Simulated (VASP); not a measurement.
These are PBEsol GGA, VASP's PBE PAW potentials (set 64) (plane waves; VASP 6.6.1) values and carry that method's errors.

The input files of a VASP run:

KPOINTS:
```
K-points
0
Gamma
10 10 10
```

**POSCAR**
```
HgSe
1
    0.0000000000     3.0256199632     3.0716953941
    3.0256199632     0.0000000000     3.0716953941
    3.0256199632     3.0256199632     0.0000000000
Hg Se
1 1
Direct
  0.0000000000   0.0000000000   0.0000000000
  0.2500000000   0.2500000000   0.2500000000
```

### INCAR
```
# general
SYSTEM   =  HgSe
PREC     =  Accurate
ENCUT    =  480
LREAL    =  .FALSE.
LASPH    =  .TRUE.

# electronic loop
EDIFF    =  1E-7   # SCF stop (eV)
NELM     =  100
ALGO     =  Normal   # blocked Davidson
LMAXMIX  =  6

# smearing
ISMEAR   =  1   # Methfessel-Paxton
SIGMA    =  0.1   # width (eV)

# functional
GGA      =  PS

# ions
ISIF     =  2   # forces and stress, cell fixed

# output
LWAVE    =  .FALSE.
LCHARG   =  .FALSE.
```

POTCAR, in this order: Hg Se (PBE.64 set). Program: vasp_std.

Output

### OUTCAR
```
 ion  position               nearest neighbor table
   1  0.000  0.000  0.000-   2 2.63   2 2.63   2 2.63   2 2.63
   2  0.250  0.250  0.250-   1 2.63   1 2.63   1 2.63   1 2.63
  LATTYP: Found a body centered tetragonal cell.
 ALAT       =     4.2788727865
 C/A-ratio  =     1.4357498095
 Subroutine PRICEL returns:
 Original cell was already a primitive cell.
 Subroutine GETGRP returns: Found  8 space group operations
The static configuration has the point symmetry D_2d.
The dynamic configuration has the point symmetry D_2d.
 Subroutine INISYM returns: Found  8 space group operations
 Subroutine IBZKPT returns following result:
 Found    102 irreducible k-points:

 Following reciprocal coordinates:
            Coordinates               Weight
  0.000000  0.000000  0.000000      1.000000
  0.100000  0.000000  0.000000      8.000000
  0.200000  0.000000  0.000000      8.000000
  0.300000  0.000000  0.000000      8.000000
  0.400000  0.000000  0.000000      8.000000
  0.500000  0.000000  0.000000      4.000000
  0.100000  0.100000  0.000000      2.000000
  0.200000  0.100000  0.000000      8.000000
  0.300000  0.100000  0.000000      8.000000
  0.400000  0.100000  0.000000      8.000000
  0.500000  0.100000  0.000000      8.000000
 -0.400000  0.100000  0.000000      8.000000
 -0.300000  0.100000  0.000000      8.000000
 -0.200000  0.100000  0.000000      8.000000
 -0.100000  0.100000  0.000000      4.000000
  0.200000  0.200000  0.000000      2.000000
  0.300000  0.200000  0.000000      8.000000
  0.400000  0.200000  0.000000      8.000000
  0.500000  0.200000  0.000000      8.000000
 -0.400000  0.200000  0.000000      8.000000
 -0.300000  0.200000  0.000000      8.000000
 -0.200000  0.200000  0.000000      4.000000
  0.300000  0.300000  0.000000      2.000000
...
```

**OSZICAR**
```
       N       E                     dE             d eps       ncg     rms          rms(c)
DAV:   1     0.107503933852E+03    0.10750E+03   -0.82622E+03  2692   0.116E+03
DAV:   2    -0.613144365726E+00   -0.10812E+03   -0.10235E+03  2982   0.272E+02
DAV:   3    -0.509145981495E+01   -0.44783E+01   -0.44286E+01  3182   0.567E+01
DAV:   4    -0.511460162101E+01   -0.23142E-01   -0.23138E-01  2872   0.417E+00
DAV:   5    -0.511473266260E+01   -0.13104E-03   -0.13104E-03  3192   0.293E-01    0.830E+00
DAV:   6    -0.481592088697E+01    0.29881E+00   -0.63551E-01  3504   0.127E+01    0.637E+00
DAV:   7    -0.480315423193E+01    0.12767E-01   -0.13935E-01  2837   0.315E+00    0.278E+00
DAV:   8    -0.480076563447E+01    0.23886E-02   -0.19015E-02  2847   0.203E+00    0.226E-01
DAV:   9    -0.480044409119E+01    0.32154E-03   -0.22474E-03  3092   0.778E-01    0.732E-02
DAV:  10    -0.480043523611E+01    0.88551E-05   -0.15828E-04  2837   0.161E-01    0.300E-02
DAV:  11    -0.480044279403E+01   -0.75579E-05   -0.54512E-05  2857   0.998E-02    0.244E-02
DAV:  12    -0.480044004074E+01    0.27533E-05   -0.12430E-05  2922   0.548E-02    0.624E-03
DAV:  13    -0.480044007681E+01   -0.36069E-07   -0.90025E-07  2767   0.697E-03
   1 F= -.48004401E+01 E0= -.48005081E+01  d E =0.204174E-03
```

### OUTCAR
```
------------------------ aborting loop because EDIFF is reached ----------------------------------------
  FORCE on cell =-STRESS in cart. coord.  units (eV):
  Direction    XX          YY          ZZ          XY          YZ          ZX
  --------------------------------------------------------------------------------------
  Total        0.6258801      0.6258801      0.5566304      0.0000000      0.0000000      0.0000000
  in kB       17.8305541     17.8305541     15.8577155      0.0000000      0.0000000      0.0000000
  external PRESSURE =      17.1729412 kB  Pullay stress =       0.0000000 kB
  volume of cell :       56.24
      direct lattice vectors                 reciprocal lattice vectors
     0.000000000  3.025619963  3.071695394    -0.165255388  0.165255388  0.162776557
     3.025619963  0.000000000  3.071695394     0.165255388 -0.165255388  0.162776557
     3.025619963  3.025619963  0.000000000     0.165255388  0.165255388 -0.162776557
  FREE ENERGIE OF THE ION-ELECTRON SYSTEM (eV)
  ---------------------------------------------------
  free  energy   TOTEN  =        -4.8004400768 eV

  energy  without entropy=       -4.8006442513  energy(sigma->0) =       -4.80050813
```
(Selected blocks of OUTCAR.)

The compound is HgSe in the zinc blende structure. This cell was strained or had an atom moved on purpose.
